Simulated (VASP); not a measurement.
These are PBE GGA, VASP's PBE PAW potentials (set 64) (plane waves; VASP) values and carry that method's errors.

Input for VASP

INCAR:
```
SYSTEM = Al2In6As8
PREC = Accurate; ENCUT = 400; LREAL = Auto
LASPH = .TRUE.
EDIFF = 1E-6; NELM = 100; ALGO = Normal
LMAXMIX = 4
ISMEAR = 0; SIGMA = 0.05
GGA = PE
LWAVE = .TRUE.; LCHARG = .FALSE.
```

### POSCAR
```
Al2In6As8
1
    0.0000000000     6.0626848164     6.0626848164
    6.0626848164     0.0000000000     6.0626848164
    6.0626848164     6.0626848164     0.0000000000
In As Al
6 8 2
Direct
  0.0000000000   0.0000000000   0.0000000000
  0.0000000000   0.0000000000   0.5000000000
  0.0000000000   0.5000000000   0.0000000000
  0.5000000000   0.0000000000   0.5000000000
  0.5000000000   0.5000000000   0.0000000000
  0.5000000000   0.5000000000   0.5000000000
  0.1417318630   0.1194227123   0.1194227123
  0.1194227123   0.1417318630   0.6194227123
  0.1194227123   0.6194227123   0.1417318630
  0.1194227123   0.6194227123   0.6194227123
  0.6194227123   0.1194227123   0.1194227123
  0.6194227123   0.1194227123   0.6417318630
  0.6194227123   0.6417318630   0.1194227123
  0.6417318630   0.6194227123   0.6194227123
  0.0000000000   0.5000000000   0.5000000000
  0.5000000000   0.0000000000   0.0000000000
```

File KPOINTS:
```
K-points
0
Gamma
4 4 4
0 0 0
```

POTCAR, in this order: In_d As Al (PBE.64 set). Program: vasp_std.

Task: What will the output report for the number of irreducible k-points (NKPTS), largest plane-wave count, number of space-group operations, FFT grid (NGX, NGY, NGZ)?

Result: 
```json
{
  "number of irreducible k-points (NKPTS)": "8",
  "largest_plane_wave_count": "8144",
  "number_of_space_group_operations": "24",
  "FFT grid (NGX, NGY, NGZ)": "56 × 56 × 56"
}
```
